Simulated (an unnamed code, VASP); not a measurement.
## Ge4H in two plane-wave programs

One calculation is typed for both programs; each brings its own data sets. How far apart do they land? The cell is taken from a series of runs on this material, whose earlier steps may have relaxed, scaled, displaced or heated it; both programs get it as it stands.

Calculated with the unnamed code; plane waves, with VASP 6.6.1 beside it; PBEsol, spin-orbit coupling.

**1. The starting structure**

The cell holds 10 atoms: 8 Ge and 2 H. Cell: a = 4.041 Å, b = 4.041 Å, c = 50.400 Å, α = 90.0°, β = 90.0°, γ = 120.0°. It derives from Ge. Vacuum lies along c.

**2. The unnamed code: single point, PBEsol, spin-orbit coupling**

The unnamed code runs on its PAW fully relativistic soft_1 files.

With cell and atoms fixed, the geometry can't cause a difference; cores, projectors, grids and the points listed under the comparison can.

Contents of input.yaml:

```yaml
crystal:
  lattice:
    - [4.0408182696, 0.0, 0.0]
    - [-2.0204091348, 3.4994512736, 0.0]
    - [0.0, 0.0, 50.4]
  atoms:
    - { symbol: Ge, position: [0.3333333333, 0.6666666667, 0.3959602925] }
    - { symbol: Ge, position: [0.0, 0.0, 0.4111748767] }
    - { symbol: Ge, position: [0.0, 0.0, 0.4597187344] }
    - { symbol: Ge, position: [0.6666666667, 0.3333333333, 0.4756680567] }
    - { symbol: Ge, position: [0.6666666667, 0.3333333333, 0.5243319433] }
    - { symbol: Ge, position: [0.3333333333, 0.6666666667, 0.5402812656] }
    - { symbol: Ge, position: [0.3333333333, 0.6666666667, 0.5888251233] }
    - { symbol: Ge, position: [0.0, 0.0, 0.6040397075] }
    - { symbol: H, position: [0.3333333333, 0.6666666667, 0.3651328831] }
    - { symbol: H, position: [0.0, 0.0, 0.6348671169] }
  periodic: [true, true, false]
kpoints:
  mp_grid: { grid: [6, 6, 1] }
  band_path:
    path: [[0.0, 0.0, 0.0], [0.5, 0.0, 0.0], [0.3333333333, 0.3333333333, 0.0]]
    npoints: 1
hamiltonian:
  xc: pbesol
  pseudopotentials: { kind: paw_fr, paw: { folder: soft_1 }, xc_functional: pbe }
scf:
  occupations: { method: fermi_dirac, width: 0.02 }
  n_extra_bands: 14
magnetization:
  noncollinear: true
  spin_orbit: true
output:
  eigenvalues: true
  forces: true
  stress: true
```

Launch:

```console
> dft run input.yaml --threads 3 --pin off --max-ram 92160MiB --backend cuda --events-out ev --progress --plain --runs-dir out --devices 1 --max-vram 13GiB
```

Numbers of over 12 decimals in the logs are rounded to 6 here.

Log:

```text
scf.n_extra_bands = 14 over 114 filled bands (N_el = 114.0): the run solves 128 bands
GPUs: using 1 of 1 available (devices: 1).
Engine: dft, x86_64-unknown-linux-gnu
Pseudopotentials: kind: paw_fr
Pseudopotential: Ge, paw, valence charge 14, recommended cutoff 420 eV (normal), soft_1/Ge.paw
Pseudopotential: H, paw, valence charge 1, recommended cutoff 420 eV (normal), soft_1/H.paw
Functional definition: PBEsol
  exchange = pbesol_x
  correlation = pbesol_c
non-collinear run that drives no moment, with spin-orbit: no starting moment large enough to seed its density (crystal.atoms[].spin), no starting occupations that ask for one, no magnetisation constraint and no magnetic field, so the semilocal B_xc is pinned to zero
device memory: the entry about to start is reckoned to put 9.7 GiB on a device that reports 33.3 GiB free (of which the cap on the GPU budget leaves the run 13.0 GiB)
GPU FFT provider: cuFFT
GPU libraries: cuBLAS 13.8.2, cuFFT 12.4.0, cuSOLVER 12.3.4
Crystal: 10 atoms, lattice volume = 712.689 Å³
Basis set: ecut = 420 eV, 13969 PW (Γ), exchange–correlation on 60×60×720 points (8 copies of the dense FFT grid, shifted against one another)
Bands: 128, of which v1, the nominal top of the filled ones, is band 114 counted from 1 (113 counted from 0)
Symmetry: 12 space group operations + 12 with time reversal
Magnetic group: BNS 164.86 (UNI 1316), of the structure as read, at distance tolerance 8.9e-5 Å
k-points: 7 of 36
Projection manifold: j_resolved (fully-relativistic pseudo-atomic orbitals)
Non-local potential: Ge, projectors of the file, resolved by j, l = 0: 2, l = 1: 4, l = 2: 6, l = 3: 2
Non-local potential: H, projectors of the file, resolved by j, l = 0: 2, l = 1: 2
PAW form: soft (Blöchl's): semilocal exchange-correlation on the pseudo side does not see the compensation charge
PAW frozen core: Ge, regenerated for the run's functional, and the local potential with it (the file was generated under x = pbe(κ = 0.804, μ = 0.219515), c = pbe(β = 0.066725))
PAW one-centre angular grid: Ge, 590 points (default); XC on 64 Gauss nodes
PAW one-centre angular grid: H, 110 points (default); XC on 64 Gauss nodes
Initial density: superposition of atomic densities (neutral atoms: chi_scale 0, normalization atom)
Initial wavefunctions: pseudopotential atomic-orbital guess
GPU buffer pool allocated for 324000 grid points (all kernels)
GPU transforms: local potential and band sums: pruned to the plane-wave sphere, on 27×27×360
Functional: x = pbesol(κ = 0.804, μ = 0.123457), c = pbesol(β = 0.046)
iter 1 solved again at ethr=2.71e-3 eV; its pass at ethr=3.10e-3 eV (dr2=3.09e0 eV) is discarded
SCF iter   1: F=—  HF=-34060.124589 eV  |F-HF|=—  |Δ(HF+E_count)|=         —  Δρ=2.27e-2  dr2=3.05e0  dr2_m=0.00e0 (ungated)  ethr=2.71e-3  |M|=0.00e0 ∫|m|=0.00e0 μB  |m|>n=0.0e0 m-floor=0.0e0 τ_xc=0.0e0  β_m=0.30  ⟨swp⟩=1.3  Hψ=2910  notcnv=0
preconditioner: auto → Resta (q_TF=auto, 2.010 Å⁻¹)  ε∞=1.5  [insulator: Δε(μ)=0.222 eV  Ē_g=21.217 eV  σ=0.020 eV  W_gap=0.99  n_scr=122 (ndim 8)  ℏωp=14.9 eV  f_vac=0.696  D(μ)=0.02/eV (n_scr^D=0)  ε∞_Penn≈1.5  vacuum switching on, ρ_ref=3.3e-2 e/Å³]
spin=Noncollinear: Resta preconditioning applied to the charge; magnetization (m_x, m_y, m_z) channels mix plain (no charge-response kernel on spin).
SCF iter   2: F=—  HF=-34059.713034 eV  |F-HF|=—  |Δ(HF+E_count)|=   4.12e-1  Δρ=1.54e-2  dr2=1.40e0  dr2_m=0.00e0 (ungated)  ethr=2.67e-3  |M|=0.00e0 ∫|m|=0.00e0 μB  |m|>n=0.0e0 m-floor=0.0e0 τ_xc=0.0e0  β_m=0.61  ⟨swp⟩=2.0  Hψ=548  notcnv=0
SCF iter   3: F=—  HF=-34059.469867 eV  |F-HF|=—  |Δ(HF+E_count)|=   2.43e-1  Δρ=2.41e-3  dr2=5.64e-1  dr2_m=0.00e0 (ungated)  ethr=1.22e-3  |M|=0.00e0 ∫|m|=0.00e0 μB  |m|>n=0.0e0 m-floor=0.0e0 τ_xc=0.0e0  β_m=0.44  ⟨swp⟩=4.9  Hψ=795  notcnv=0  defer=6
SCF iter   4: F=—  HF=-34059.399718 eV  |F-HF|=—  |Δ(HF+E_count)|=   7.01e-2  Δρ=1.33e-3  dr2=1.72e-2  dr2_m=0.00e0 (ungated)  ethr=4.95e-4  |M|=0.00e0 ∫|m|=0.00e0 μB  |m|>n=0.0e0 m-floor=0.0e0 τ_xc=0.0e0  β_m=0.47  ⟨swp⟩=3.4  Hψ=684  notcnv=0  defer=52
SCF iter   5: F=—  HF=-34059.399110 eV  |F-HF|=—  |Δ(HF+E_count)|=   6.08e-4  Δρ=5.84e-4  dr2=1.43e-3  dr2_m=0.00e0 (ungated)  ethr=1.51e-5  |M|=0.00e0 ∫|m|=0.00e0 μB  |m|>n=0.0e0 m-floor=0.0e0 τ_xc=0.0e0  β_m=0.52  ⟨swp⟩=3.1  Hψ=641  notcnv=0  defer=54
SCF iter   6: F=—  HF=-34059.399433 eV  |F-HF|=—  |Δ(HF+E_count)|=   3.23e-4  Δρ=1.74e-4  dr2=2.11e-4  dr2_m=0.00e0 (ungated)  ethr=1.26e-6  |M|=0.00e0 ∫|m|=0.00e0 μB  |m|>n=0.0e0 m-floor=0.0e0 τ_xc=0.0e0  β_m=0.52  ⟨swp⟩=3.0  Hψ=834  notcnv=0  defer=54
SCF iter   7: F=—  HF=-34059.399339 eV  |F-HF|=—  |Δ(HF+E_count)|=   9.38e-5  Δρ=3.25e-5  dr2=5.31e-6  dr2_m=0.00e0 (ungated)  ethr=1.85e-7  |M|=0.00e0 ∫|m|=0.00e0 μB  |m|>n=0.0e0 m-floor=0.0e0 τ_xc=0.0e0  β_m=0.61  ⟨swp⟩=2.1  Hψ=549  notcnv=0  defer=54
[...]
SCF iter   9: F=—  HF=-34059.399456 eV  |F-HF|=—  |Δ(HF+E_count)|=   4.99e-7  Δρ=3.26e-6  dr2=6.48e-8  dr2_m=0.00e0 (ungated)  ethr=8.77e-11  |M|=0.00e0 ∫|m|=0.00e0 μB  |m|>n=0.0e0 m-floor=0.0e0 τ_xc=0.0e0  β_m=0.63  ⟨swp⟩=17.9  Hψ=2770  notcnv=0
SCF iter  10: F=-34059.399456 eV  HF=-34059.399456 eV  |F-HF|=2.18e-11  |Δ(HF+E_count)|=   5.58e-8  Δρ=7.97e-7  dr2=5.25e-9  dr2_m=0.00e0 (ungated)  ethr=5.69e-11  |M|=0.00e0 ∫|m|=0.00e0 μB  |m|>n=0.0e0 m-floor=0.0e0 τ_xc=0.0e0  ⟨swp⟩=4.0  Hψ=1366  notcnv=0
SCF 1 converged in 10 iterations: F = -34059.399456 eV  dr2 = 5.25e-9
  greatest PAW one-centre occupation: 0.998 electrons in one spin orbital (limit 2), on the Ge atom at site 0 (counted from 0), in its partial waves of l = 2
device memory: the entry about to start is reckoned to put 6.1 GiB on a device that reports 33.4 GiB free (of which the cap on the GPU budget leaves the run 13.0 GiB)
NSCF: frozen V_eff on 3 k-points
SCF converged after 10 iterations
Magnetization: |M| = 0.0000 μB,  M = (+0.0000, +0.0000, +0.0000) μB
Absolute magnetization: 0.0000 μB (∫|m|)
  site 0: m = (+0.0000, +0.0000, +0.0000) μB, |m| = 0.0000 μB  (R = 0.64 Å)
  site 1: m = (+0.0000, +0.0000, +0.0000) μB, |m| = 0.0000 μB  (R = 1.01 Å)
  site 2: m = (+0.0000, +0.0000, +0.0000) μB, |m| = 0.0000 μB  (R = 1.01 Å)
  site 3: m = (+0.0000, +0.0000, +0.0000) μB, |m| = 0.0000 μB  (R = 1.01 Å)
  site 4: m = (+0.0000, +0.0000, +0.0000) μB, |m| = 0.0000 μB  (R = 1.01 Å)
  site 5: m = (+0.0000, +0.0000, +0.0000) μB, |m| = 0.0000 μB  (R = 1.01 Å)
  site 6: m = (+0.0000, +0.0000, +0.0000) μB, |m| = 0.0000 μB  (R = 1.01 Å)
  site 7: m = (+0.0000, +0.0000, +0.0000) μB, |m| = 0.0000 μB  (R = 0.64 Å)
  site 8: m = (+0.0000, +0.0000, +0.0000) μB, |m| = 0.0000 μB  (R = 0.64 Å)
  site 9: m = (+0.0000, +0.0000, +0.0000) μB, |m| = 0.0000 μB  (R = 0.64 Å)
Free energy (F): -34059.399456 eV
Harris-Foulkes:  -34059.399456 eV  (|F-HF|=2.18e-11)
Internal energy: -34059.399095 eV  (E = F + TS)
E sigma→0 (E₀):  -34059.399276 eV
Entropy (-TS):   -0.000361 eV (-0.036 meV/atom)
Fermi energy:    -4.249632 eV
--- Per-component energies (eV) ---
  E_band       = -2641.853549
  E_kinetic    = 766.918211
  E_local      = -706798.689940  (includes V_loc(G=0)·N_el)
  E_nonlocal   = 1760.776110
  E_hartree    = 352256.340921
  E_xc         = -583.815980
  E_vxc        = -540.949762  (∫ρ·V_xc dr)
  E_paw        = -15786.264817  (= ΣΔE_a)
  E_vpaw       = -2342.580403  (= ΣTr[D̂ρ^β])
  E_aug_tail   = -0.001683  (compensation charges beyond the density's cutoff)
  E_ewald      = 334317.970210
  E_core_change = 7.367873  (= ΣΔE_core)
  E_smearing   = -0.000361  (= −TS)
  E_closure    = 0.000000  (closes the sum)
  Σ components = -34059.399456   (vs F -34059.399456, Δ=0.00e0)
--- Forces (eV/Å), atoms counted from 1 ---
  atom   1  Ge    -0.00000000     0.00000000     0.00242208
  atom   2  Ge     0.00000000    -0.00000000     0.00320134
  atom   3  Ge     0.00000000     0.00000000     0.00100642
  atom   4  Ge     0.00000000    -0.00000000    -0.00181865
  atom   5  Ge     0.00000000     0.00000000     0.00181865
  atom   6  Ge     0.00000000    -0.00000000    -0.00100642
  atom   7  Ge     0.00000000     0.00000000    -0.00320134
  atom   8  Ge     0.00000000    -0.00000000    -0.00242208
  atom   9  H     -0.00000000    -0.00000000    -0.00349993
  atom  10  H      0.00000000     0.00000000     0.00349993
  max |Σ_I F_I| component: 1.85e-17 eV/Å
--- 2D stress c σ (N/m, compression-positive) ---
       -1.668762      -0.000000      -0.000000
        0.000000      -1.668762       0.000000
        0.000000       0.000000       0.000000
  P = ½ c Tr σ = -1.6688 N/m
--- Band table (eV; the first three rows and the last of 7) ---
  k-point 0: bands = [... 110 lower, -4.4955, -4.4955, -4.3141, -4.3141, -4.1852, -4.1852, -3.9869, -3.9869, ... 10 higher]
  k-point 1: bands = [... 110 lower, -5.2613, -5.2613, -4.8254, -4.8254, -2.8623, -2.8623, -2.7116, -2.7116, ... 10 higher]
  k-point 2: bands = [... 110 lower, -5.8887, -5.8887, -5.4970, -5.4970, -3.3814, -3.3814, -3.2564, -3.2564, ... 10 higher]
  k-point 6: bands = [... 110 lower, -6.7143, -6.7143, -6.6929, -6.6929, -2.2468, -2.2468, -2.1334, -2.1334, ... 10 higher]
  ° read free of the cell's end (the report's vacuum.weakly_bound_levels)
```

Wall time 12 s (1 × NVIDIA H100 80GB HBM3 (shared by up to 6 runs) with 3 threads of AMD EPYC 7R13 (Zen 3), shared host); peak memory 1.3 GiB.

In the SCF lines HF is the Harris–Foulkes energy and dr2 the Hartree energy of the density residual, in eV; the loop may stop once dr2 is under the threshold and the program's other checks hold. Hψ counts applications of the Hamiltonian.

[end of part 1 of 2]

[Lines on the potential files, build, host, timing and source positions are cut from VASP's logs without a mark.]

[Logs are printed without paths, hosts, clocks, repeated set-up lines and the standing remarks that a program may print on its own settings, such as how far it seeks lower states.]

[Hosts, paths, dates, database ids (printed as entryN), source tags and the programs' standing remarks are cut or masked in the printed files.]

[VASP runs that did not converge can be left out without a line of their own.]
